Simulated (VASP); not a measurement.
# BaAg2Te2 (I4/mmm) in VASP: single point with r2SCAN

Aim: the single point of BaAg2Te2 with r2SCAN.

All numbers are computed with VASP 6.6.1; they aren't measurements. Logs are shortened: lines on timing, memory, paths and dates and some standing lists are left out, and cuts for length are marked.

**1. The cell of the first run**

It takes space group I4/mmm (No. 139, tetragonal). The conventional cell has a = 4.984 Å, b = 4.984 Å, c = 11.634 Å, α = 90.00°, β = 90.00°, γ = 90.00°. Te (site symmetry 4mm) has 1 Te at 2.79 Å and 4 Ag at 2.92 Å and 4 Ba at 3.79 Å within 3.8 Å. Within 3.9 Å of Ag (site symmetry -4m2) lie 4 Te at 2.92 Å and 4 Ag at 3.52 Å and 4 Ba at 3.83 Å. Within 5.0 Å of Ba (site symmetry 4/mmm) lie 10 Te at 3.79 to 4.42 Å and 8 Ag at 3.83 Å and 4 Ba at 4.98 Å.

**2. Single point, r2SCAN**

POSCAR reads:

```
BaAg2Te2
1.0
    0.0000000000      4.9844540000      0.0000000000
    4.9844540000      0.0000000000      0.0000000000
    2.4922270000      2.4922270000     -5.8170100000
Te Ag Ba
2 2 1
Direct
    0.3800000000      0.3800000000      0.2400000000
    0.6200000000      0.6200000000      0.7600000000
    0.7500000000      0.2500000000      0.5000000000
    0.2500000000      0.7500000000      0.5000000000
    0.0000000000      0.0000000000      0.0000000000
```

INCAR.step1 reads:

```
ALGO = Normal
EDIFF = 1E-5
ENCUT = 550
GGA = PE
GGA_COMPAT = False
ISMEAR = 0
LASPH = True
LCHARG = False
LREAL = False
LWAVE = True
NBANDS = 30
NELM = 120
PREC = Accurate
SIGMA = 0.0204
```

INCAR.step2 reads:

```
ALGO = Normal
EDIFF = 1E-6
ENCUT = 550
GGA_COMPAT = False
ISIF = 2
ISMEAR = 0
ISTART = 1
LASPH = True
LCHARG = False
LMIXTAU = True
LREAL = False
LWAVE = False
METAGGA = R2SCAN
NBANDS = 30
NELM = 120
PREC = Accurate
SIGMA = 0.0204
```

KPOINTS reads:

```
k-points
0
Gamma
  6 6 6
```

Potentials or basis: VASP PAW PBE potentials, release 64 (Te, Ag, Ba_sv).

Launch:

```
$ cat potpaw_PBE.64/Te/POTCAR potpaw_PBE.64/Ag/POTCAR potpaw_PBE.64/Ba_sv/POTCAR > POTCAR
$ cp INCAR.step1 INCAR
$ mpirun -np 1 vasp_std > vasp.out
$ cp INCAR.step2 INCAR
$ mpirun -np 1 vasp_std > vasp.out
```

OUTCAR:

```text
EDIFF = 1E-6
   ENCUT = 550
   ISIF = 2
   ISMEAR = 0
   ISTART = 1
   LASPH = True
   LREAL = False
   METAGGA = R2SCAN
   NELM = 120
   PREC = Accurate

 ion  position               nearest neighbor table
   1  0.380  0.380  0.240-   2 2.79   3 2.92   4 2.92   4 2.92   3 2.92   5 3.79   5 3.79   5 3.79
                             5 3.79
   2  0.620  0.620  0.760-   1 2.79   3 2.92   4 2.92   3 2.92   4 2.92   5 3.79   5 3.79   5 3.79
                             5 3.79
   3  0.750  0.250  0.500-   1 2.92   2 2.92   1 2.92   2 2.92   4 3.52   4 3.52   4 3.52   4 3.52
                             5 3.83   5 3.83   5 3.83   5 3.83
   4  0.250  0.750  0.500-   1 2.92   2 2.92   1 2.92   2 2.92   3 3.52   3 3.52   3 3.52   3 3.52
                             5 3.83   5 3.83   5 3.83   5 3.83
   5  0.000  0.000  0.000-   2 3.79   1 3.79   2 3.79   1 3.79   1 3.79   2 3.79   2 3.79   1 3.79
                             4 3.83   3 3.83   4 3.83   3 3.83   3 3.83   4 3.83   4 3.83   3 3.83

  LATTYP: Found a body centered tetragonal cell.
 ALAT       =     4.9844540000
 C/A-ratio  =     2.3340610627

  Lattice vectors:

 A1 = (  -2.4922270000,   2.4922270000,   5.8170100000)
 A2 = (   2.4922270000,  -2.4922270000,   5.8170100000)
 A3 = (   2.4922270000,   2.4922270000,  -5.8170100000)

Analysis of symmetry for initial positions (statically):
=====================================================================
 Subroutine PRICEL returns:
 Original cell was already a primitive cell.

 Routine SETGRP: Setting up the symmetry group for a
 body centered tetragonal supercell.

 Subroutine GETGRP returns: Found 16 space group operations
 (whereof 16 operations were pure point group operations)
 out of a pool of 16 trial point group operations.

The static configuration has the point symmetry D_4h.

Analysis of symmetry for dynamics (positions and initial velocities):
=====================================================================
 Subroutine PRICEL returns:
 Original cell was already a primitive cell.

 Routine SETGRP: Setting up the symmetry group for a
 body centered tetragonal supercell.

 Subroutine GETGRP returns: Found 16 space group operations
 (whereof 16 operations were pure point group operations)
 out of a pool of 16 trial point group operations.

The dynamic configuration has the point symmetry D_4h.

 Subroutine INISYM returns: Found 16 space group operations
 (whereof 16 operations are pure point group operations),
 and found     1 'primitive' translations

----------------------------------------------------------------------------------------

                                     Primitive cell

  volume of cell :     144.5223

  direct lattice vectors                    reciprocal lattice vectors
     0.000000000  4.984454000  0.000000000     0.000000000  0.200623779  0.085954812
     4.984454000  0.000000000  0.000000000     0.200623779  0.000000000  0.085954812
     2.492227000  2.492227000 -5.817010000     0.000000000  0.000000000 -0.171909624

  length of vectors
     4.984454000  4.984454000  6.801470148     0.218261610  0.218261610  0.171909624

  position of ions in fractional coordinates (direct lattice)
     0.380000000  0.380000000  0.240000000
     0.620000000  0.620000000  0.760000000
     0.750000000  0.250000000  0.500000000
     0.250000000  0.750000000  0.500000000
     0.000000000  0.000000000  0.000000000

  ion indices of the primitive-cell ions
   primitive index   ion index
                 1           1
                 2           2
                 3           3
                 4           4
                 5           5

----------------------------------------------------------------------------------------

 KPOINTS: k-points

Automatic generation of k-mesh.
 Grid dimensions read from file:
 generate k-points for:    6    6    6

 Generating k-lattice:

  Cartesian coordinates                     Fractional coordinates (reciprocal lattice)
     0.000000000  0.033437297  0.014325802     0.166666667  0.000000000  0.000000000
     0.033437297  0.000000000  0.014325802     0.000000000  0.166666667  0.000000000
     0.000000000  0.000000000 -0.028651604     0.000000000  0.000000000  0.166666667

  Length of vectors
     0.036376935  0.036376935  0.028651604

  Shift w.r.t. Gamma in fractional coordinates (k-lattice)
     0.000000000  0.000000000  0.000000000

 Subroutine IBZKPT returns following result:
 ===========================================

 Found     30 irreducible k-points:

 Following reciprocal coordinates:
            Coordinates               Weight
  0.000000  0.000000  0.000000      1.000000
  0.166667  0.000000 -0.000000      8.000000
  0.333333  0.000000  0.000000      8.000000
  0.500000  0.000000 -0.000000      4.000000
  0.166667  0.166667 -0.000000      8.000000
  0.333333  0.166667 -0.000000     16.000000
[... 16 lines left out ...]
 -0.333333 -0.333333  0.166667      4.000000
 -0.166667 -0.333333  0.166667     16.000000
 [... further k-points ...]
   k-points           NKPTS =     30   k-points in BZ     NKDIM =     30   number of bands    NBANDS=     30
   number of dos      NEDOS =    301   number of ions     NIONS =      5
   total plane-waves  NPLWV =  86400
   dimension x,y,z NGX =    40 NGY =   40 NGZ =   54
   dimension x,y,z NGXF=    80 NGYF=   80 NGZF=  108
   ions per type =               2   2   1
   NGX,Y,Z   is equivalent  to a cutoff of  13.34, 13.34, 13.20 a.u.
   NGXF,Y,Z  is equivalent  to a cutoff of  26.68, 26.68, 26.40 a.u.
 SYSTEM =  unknown system
   PREC   = accura    normal or accurate (medium, high low for compatibility)
   ISTART =      1    job   : 0-new  1-cont  2-samecut
   ICHARG =      0    charge: 1-file 2-atom 10-const
   ISPIN  =      1    spin polarized calculation?
   LNONCOLLINEAR =      F non collinear calculations
   LSORBIT =      F    spin-orbit coupling
   LASPH  =      T    aspherical Exc in radial PAW
   ENCUT  =  550.0 eV  40.42 Ry    6.36 a.u.   9.53  9.53 13.01*2*pi/ulx,y,z
   NELM   =    120;   NELMIN=  2; NELMDL=  0     # of ELM steps
   EDIFF  = 0.1E-05   stopping-criterion for ELM
   LREAL  =      F    real-space projection
   EDIFFG = 0.1E-04   stopping-criterion for IOM
   NSW    =      0    number of steps for IOM
   IBRION =     -1    ionic relax: 0-MD 1-quasi-New 2-CG
   NFREE  =      0    steps in history (QN), initial steepest desc. (CG)
   ISIF   =      2    stress and relaxation
   ISYM   =      2    0-nonsym 1-usesym 2-fastsym
   POTIM  = 0.5000    time-step for ionic-motion
   TEBEG  =    0.0;   TEEND  =   0.0 temperature during run
   PSTRESS=    0.0 pullay stress
   NELECT =      44.0000    total number of electrons
   NUPDOWN=      -1.0000    fix difference up-down
   EMIN   =  10.00;   EMAX   =-10.00  energy-range for DOS
   EFERMI =   0.00;   METHOD = LEGACY
   ISMEAR =     0;   SIGMA  =   0.02  broadening in eV -4-tet -1-fermi 0-gaus
   EFERMI_NEDOS =   21; number of points for ismear=-14 and -15
   IALGO  =     38    algorithm
   IMIX   =      4    mixing-type and parameters
     AMIX     =   0.40;   BMIX     =  1.00
     AMIX_MAG =   1.60;   BMIX_MAG =  1.00
  volume/ion in A,a.u.               =      28.90       195.06
  Fermi-wavevector in a.u.,A,eV,Ry     =   1.101321  2.081196 16.502625  1.212909
  Thomas-Fermi vector in A             =   2.237747
   LORBIT       =      0    0 simple, 1 ext, 2 COOP (PROOUT), +10 PAW based schemes
   METAGGA = R2SCAN    functional components
   LHFCALC =     F    Hartree Fock is set to
   AEXX    =    0.0000 exact exchange contribution
   IVDW    =     0    specifies the selected vdW correction
   LEPSILON=     F    determine dielectric tensor
   LRPA    =     F    only Hartree local field effects (RPA)
 non-spin polarized calculation
 Gauss-broadening in eV      SIGMA  =   0.02
  energy-cutoff  :      550.00
  volume of cell :      144.52
 maximum number of plane-waves:      4266
 NGX is ok and might be reduce to    40
   NGX = 19   NGY = 19   NGZ = 25

 number of electron      43.9999995 magnetization

 Free energy of the ion-electron system (eV)
  ---------------------------------------------------
  ext. energy  EPLUGINS =         0.00000000
  ---------------------------------------------------
  free energy    TOTEN  =      -122.64418292 eV

  energy without entropy =     -122.64360771  energy(sigma->0) =     -122.64389532

 E-fermi :   6.5459     XC(G=0): -10.1966

 val. band max:        6.4781578809   @ k =   0.1667   0.0000  -0.0000
 cond. band min:       6.5586919580   @ k =  -0.3333   0.1667  -0.0000
 fundamental gap:      0.0805340771
 Fermi energy:         6.5458949237

 k-point     1 :       0.0000    0.0000    0.0000
  band No.  band energies     occupation
      1     -23.7010      2.00000
      2      -8.4832      2.00000
      3      -8.4687      2.00000
      4      -8.4687      2.00000
      5      -7.2564      2.00000
      6      -5.0452      2.00000
[... 22 lines left out ...]
     29      10.3805      0.00000
     30      10.3805      0.00000

 k-point     2 :       0.1667    0.0000   -0.0000
  band No.  band energies     occupation
      1     -23.7000      2.00000
      2      -8.5613      2.00000
      3      -8.4793      2.00000
      4      -8.4635      2.00000
      5      -7.1064      2.00000
      6      -5.0912      2.00000
[... 22 lines left out ...]
     29       9.8567      0.00000
     30      11.0085      0.00000

 k-point     3 :       0.3333    0.0000    0.0000
  band No.  band energies     occupation
      1     -23.6980      2.00000
      2      -8.7063      2.00000
      3      -8.4707      2.00000
      4      -8.4531      2.00000
      5      -6.8372      2.00000
      6      -5.1910      2.00000
[... 682 lines left out ...]
     29      10.2384      0.00000
     30      11.0592      0.00000

 k-point    24 :      -0.1667   -0.3333    0.1667
  band No.  band energies     occupation
      1     -23.6970      2.00000
      2      -8.6660      2.00000
      3      -8.4876      2.00000
      4      -8.4814      2.00000
      5      -6.7842      2.00000
      6      -5.3043      2.00000
[... 22 lines left out ...]
     29       9.9025      0.00000
     30      11.3863      0.00000

 [... further k-points ...]

------------------------ aborting loop because EDIFF is reached ----------------------------------------

  FORCE on cell =-STRESS in cart. coord.  units (eV):
  Direction    XX          YY          ZZ          XY          YZ          ZX
  --------------------------------------------------------------------------------------
  -------------------------------------------------------------------------------------
  Total       -1.8893637     -1.8893637      9.8881163      0.0000000      0.0000000      0.0000000
  in kB      -20.9455206    -20.9455206    109.6198378      0.0000000      0.0000000      0.0000000
  external PRESSURE =      22.5762655 kB  Pullay stress =       0.0000000 kB

 VOLUME and BASIS-vectors are now :
 -----------------------------------------------------------------------------
  energy-cutoff  :      550.00
  volume of cell :      144.52
      direct lattice vectors                 reciprocal lattice vectors
     0.000000000  4.984454000  0.000000000     0.000000000  0.200623779  0.085954812
     4.984454000  0.000000000  0.000000000     0.200623779  0.000000000  0.085954812
     2.492227000  2.492227000 -5.817010000     0.000000000  0.000000000 -0.171909624

 POSITION                                       TOTAL-FORCE (eV/Angst)
 -----------------------------------------------------------------------------------
      2.49223      2.49223     -1.39608         0.000000      0.000000     -2.798296
      4.98445      4.98445     -4.42093        -0.000000     -0.000000      2.798296
      2.49223      4.98445     -2.90850        -0.000000     -0.000000      0.000000
      4.98445      2.49223     -2.90850        -0.000000     -0.000000      0.000000
      0.00000      0.00000      0.00000         0.000000      0.000000      0.000000
 -----------------------------------------------------------------------------------
    total drift:                               -0.000000      0.000000     -0.000000

  FREE ENERGIE OF THE ION-ELECTRON SYSTEM (eV)
  ---------------------------------------------------
  free  energy   TOTEN  =      -122.6441829237 eV

  energy  without entropy=     -122.6436077137  energy(sigma->0) =     -122.64389532
```

It took 13 min on 1 thread of Intel Xeon 8259CL, shared host; peak memory 0.41 GiB.

Results:

* Free energy: -122.6442 eV
* Pressure: 2.3 GPa
* Largest force: 2.798 eV/Å
* Band gap on the k mesh: zero (bands 22 and 23 overlap by 1.51 eV)

Forces in eV/Å, atoms in the order of the input:
```
Te   0.000  0.000 -2.798
Te   0.000  0.000  2.798
Ag   0.000  0.000  0.000
Ag   0.000  0.000  0.000
Ba   0.000  0.000  0.000
```

Levels at points of the mesh, in eV from the Fermi level:
```
           k point  band 20  band 21  band 22  band 23  band 24  band 25
(0.00, 0.00, 0.00)    -2.49    -2.49    -0.40     0.18     0.59     1.03
(0.50, 0.00, 0.00)    -2.57    -1.72    -1.05     0.49     1.17     1.70
(0.50, 0.50, 0.00)    -3.81    -3.06    -1.00     1.53     1.66     3.05
(0.00, 0.00, 0.50)    -2.02    -1.06    -1.06    -0.86     0.27     2.10
```

Caveat: the PAW data sets were made with another functional, which shifts forces and pressure a little; spin-orbit coupling is left out, which moves the levels of the heavy elements.
